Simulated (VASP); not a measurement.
The cell holds one WS₂ (2H layered) monolayer, with vacuum along c. Ionisation potential and electron affinity count from the cell's own band edges, surface states included.

Input:

```xyz
3
Lattice="3.1829 0.0000 0.0000 -1.5915 2.7565 0.0000 0.0000 0.0000 20.2475" Properties=species:S:1:pos:R:3 pbc="T T T"
W      1.5915     0.9188    10.1237
S      0.0000     1.8377    11.6831
S      0.0000     1.8377     8.5644
```

All values below come from r2SCAN meta-GGA, VASP's PBE PAW potentials (set 64) (plane waves; VASP). Settings: 400 eV cut-off, 12×12×1 Γ-centred mesh, Gaussian smearing of 0.050 eV, potentials W_sv S.

Unless said otherwise, spin-orbit coupling is left out, though it shifts the bands of the heavy elements here. No dispersion correction is added to r2SCAN, so the van der Waals binding between layers is largely missing and the energy to cut the sheet from the bulk comes out too low.

### Question
Predict its energy to cut it from the bulk, per area, ionisation potential, electron affinity, band gap (on the k-mesh).

### Answer

```json
{
  "energy_to_cut_it_from_the_bulk_per_area": "4.9 meV/Å²",
  "ionisation_potential": "5.89 eV",
  "electron_affinity": "3.99 eV",
  "band gap (on the k-mesh)": "1.90 eV"
}
```

The cell is a sheet with vacuum, built from WS2 (2H layered).
